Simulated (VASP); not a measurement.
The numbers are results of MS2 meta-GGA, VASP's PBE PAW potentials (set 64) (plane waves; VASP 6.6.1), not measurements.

VASP input:

**KPOINTS**
```
Regular mesh
0
G
  7 7 7
```

### POSCAR
```
PbTe
1
    0.0000000000     3.2300000000     3.2300000000
    3.2300000000     0.0000000000     3.2300000000
    3.2300000000     3.2300000000     0.0000000000
Te Pb
1 1
Direct
  0.5000000000   0.5000000000   0.5000000000
  0.0000000000   0.0000000000   0.0000000000
```

INCAR:
```
SYSTEM = PbTe
PREC = Accurate; ENCUT = 520; LREAL = .FALSE.
LASPH = .TRUE.
EDIFF = 1E-6; NELM = 100; ALGO = Normal
LMAXMIX = 4; LMIXTAU = .TRUE.
ISMEAR = 0; SIGMA = 0.05
METAGGA = MS2
IBRION = 2; NSW = 60; ISIF = 3
EDIFFG = -0.01
LWAVE = .FALSE.; LCHARG = .FALSE.
```

POTCAR, in this order: Te Pb_d (PBE.64 set). Program: vasp_std.

Output

**OSZICAR**
```
       N       E                     dE             d eps       ncg     rms          rms(c)
DAV:   1     0.154836542014E+03    0.15484E+03   -0.82833E+03   560   0.124E+03
DAV:   2     0.119996460732E+02   -0.14284E+03   -0.13995E+03   602   0.311E+02
DAV:   3     0.289335063975E+01   -0.91063E+01   -0.89822E+01   722   0.857E+01
DAV:   4     0.269654396881E+01   -0.19681E+00   -0.19676E+00   674   0.151E+01
DAV:   5     0.269244898296E+01   -0.40950E-02   -0.40949E-02   766   0.186E+00    0.766E+00
DAV:   6     0.167300462636E+02    0.14038E+02   -0.27029E+01   680   0.108E+02    0.356E+00
DAV:   7     0.165467312537E+02   -0.18332E+00   -0.48613E-01   560   0.116E+01    0.228E+00
DAV:   8     0.160968076301E+02   -0.44992E+00   -0.10872E+00   572   0.112E+01    0.909E-01
DAV:   9     0.166151593640E+02    0.51835E+00   -0.59375E-01   560   0.102E+01    0.644E-01
DAV:  10     0.166102070906E+02   -0.49523E-02   -0.36936E-02   608   0.316E+00    0.522E-01
DAV:  11     0.166168986576E+02    0.66916E-02   -0.13510E-02   722   0.188E+00    0.192E-01
DAV:  12     0.166166573097E+02   -0.24135E-03   -0.17606E-02   686   0.247E+00    0.173E-01
DAV:  13     0.166173929163E+02    0.73561E-03   -0.17835E-03   644   0.787E-01    0.708E-02
DAV:  14     0.166174020146E+02    0.90983E-05   -0.68808E-05   698   0.125E-01    0.525E-02
DAV:  15     0.166174126028E+02    0.10588E-04   -0.12543E-05   560   0.364E-02    0.499E-02
DAV:  16     0.166174286420E+02    0.16039E-04   -0.24115E-04   626   0.284E-01    0.683E-03
DAV:  17     0.166174222659E+02   -0.63761E-05   -0.95528E-06   760   0.346E-02    0.320E-03
DAV:  18     0.166174215604E+02   -0.70557E-06   -0.21253E-07   298   0.662E-03
   1 F= 0.16617422E+02 E0= 0.16617422E+02  d E =0.166174E+02
       N       E                     dE             d eps       ncg     rms          rms(c)
DAV:   1     0.166116830904E+02   -0.57392E-02   -0.17515E-01   680   0.755E+00    0.415E-01
DAV:   2     0.166167599363E+02    0.50768E-02   -0.12249E-02   680   0.219E+00    0.139E-01
DAV:   3     0.166174161828E+02    0.65625E-03   -0.23925E-03   758   0.778E-01    0.272E-02
DAV:   4     0.166173559639E+02   -0.60219E-04   -0.43947E-04   560   0.345E-01    0.309E-02
DAV:   5     0.166173060318E+02   -0.49932E-04   -0.76425E-05   572   0.143E-01    0.940E-03
DAV:   6     0.166172923088E+02   -0.13723E-04   -0.11371E-05   572   0.369E-02    0.308E-03
DAV:   7     0.166172896600E+02   -0.26488E-05   -0.19625E-05   572   0.632E-02    0.412E-03
DAV:   8     0.166172887783E+02   -0.88175E-06   -0.96331E-07   460   0.974E-03
   2 F= 0.16617289E+02 E0= 0.16617289E+02  d E =-.132782E-03
       N       E                     dE             d eps       ncg     rms          rms(c)
DAV:   1     0.166169145525E+02   -0.37511E-03   -0.11310E-02   680   0.193E+00    0.106E-01
DAV:   2     0.166172226020E+02    0.30805E-03   -0.80263E-04   680   0.560E-01    0.356E-02
DAV:   3     0.166172630554E+02    0.40453E-04   -0.15574E-04   766   0.196E-01    0.624E-03
DAV:   4     0.166172675542E+02    0.44988E-05   -0.31852E-05   560   0.909E-02    0.779E-03
DAV:   5     0.166172730723E+02    0.55181E-05   -0.38599E-06   500   0.304E-02    0.263E-03
DAV:   6     0.166172769401E+02    0.38678E-05   -0.87252E-07   400   0.101E-02    0.928E-04
DAV:   7     0.166172762748E+02   -0.66536E-06   -0.14999E-06   408   0.166E-02
   3 F= 0.16617276E+02 E0= 0.16617276E+02  d E =-.145286E-03
```

**OUTCAR**
```
------------------------ aborting loop because EDIFF is reached ----------------------------------------
  FORCE on cell =-STRESS in cart. coord.  units (eV):
  Direction    XX          YY          ZZ          XY          YZ          ZX
  --------------------------------------------------------------------------------------
  Total       -0.0036716     -0.0036716     -0.0036716      0.0000000      0.0000000     -0.0000000
  in kB       -0.0876338     -0.0876338     -0.0876338      0.0000000      0.0000000     -0.0000000
  external PRESSURE =      -0.0876338 kB  Pullay stress =       0.0000000 kB
  volume of cell :       67.13
      direct lattice vectors                 reciprocal lattice vectors
     0.000000000  3.225690407  3.225690407    -0.155005576  0.155005576  0.155005576
     3.225690407  0.000000000  3.225690407     0.155005576 -0.155005576  0.155005576
     3.225690407  3.225690407 -0.000000000     0.155005576  0.155005576 -0.155005576
  FREE ENERGIE OF THE ION-ELECTRON SYSTEM (eV)
  ---------------------------------------------------
  free  energy   TOTEN  =        16.6172762748 eV

  energy  without entropy=       16.6172762748  energy(sigma->0) =       16.61727627

 reached required accuracy - stopping structural energy minimisation
```
(Selected blocks of OUTCAR.)

CONTCAR:
```
PbTe
   1.00000000000000
     0.0000000000000000    3.2256904071873915    3.2256904071873915
     3.2256904071873915    0.0000000000000000    3.2256904071873915
     3.2256904071873915    3.2256904071873915   -0.0000000000000000
  Te              Pb
     1     1
Direct
     0.5000000000000000    0.5000000000000000    0.5000000000000000
     0.0000000000000000    0.0000000000000000    0.0000000000000000
```

File OUTCAR:
```
 val. band max:        5.4978458845   @ k =   0.4286   0.0000   0.0000

 cond. band min:       6.5059551445   @ k =   0.4286   0.0000   0.0000


 Fermi energy:         5.7667507896

 k-point     1 :       0.0000    0.0000    0.0000
  band No.  band energies     occupation
      1     -11.2886      2.00000
      2     -11.2886      2.00000
      3     -11.2607      2.00000
      4     -11.2607      2.00000
      5     -11.2606      2.00000
      6      -6.5621      2.00000
      7       0.1586      2.00000
      8       4.1553      2.00000
      9       4.1553      2.00000
     10       4.1553      2.00000
     11       9.6932      0.00000
     12       9.6932      0.00000
     13       9.6933      0.00000
     14      11.3396      0.00000

 k-point     2 :       0.1429    0.0000    0.0000
  band No.  band energies     occupation
      1     -11.2910      2.00000
      2     -11.2909      2.00000
      3     -11.2601      2.00000
      4     -11.2579      2.00000
      5     -11.2579      2.00000
      6      -6.3826      2.00000
      7      -0.4525      2.00000
      8       4.2066      2.00000
      9       4.2066      2.00000
     10       4.5025      2.00000
     11       8.7421      0.00000
     12       8.9262      0.00000
     13       8.9263      0.00000
     14      11.1816      0.00000

 k-point     3 :       0.2857    0.0000    0.0000
  band No.  band energies     occupation
      1     -11.2971      2.00000
      2     -11.2970      2.00000
      3     -11.2591      2.00000
      4     -11.2509      2.00000
      5     -11.2509      2.00000
      6      -5.8745      2.00000
      7      -1.7012      2.00000
      8       4.3655      2.00000
      9       4.3655      2.00000
     10       5.0544      2.00000
     11       7.4285      0.00000
     12       7.7395      0.00000
     13       7.7395      0.00000
     14      11.7585      0.00000

 k-point     4 :       0.4286    0.0000    0.0000
  band No.  band energies     occupation
...
```

Unless said otherwise, spin-orbit coupling is left out, though it shifts the bands of the heavy elements here.

The compound is PbTe in the rock salt structure. This run relaxes it. Symmetry was kept, so distortions that lower it aren't found. The band edges printed are the extremes on the 7 × 7 × 7 mesh, which misses the L point (0.5, 0, 0), where PbTe has its gap. The gap between them is therefore too wide for this level.
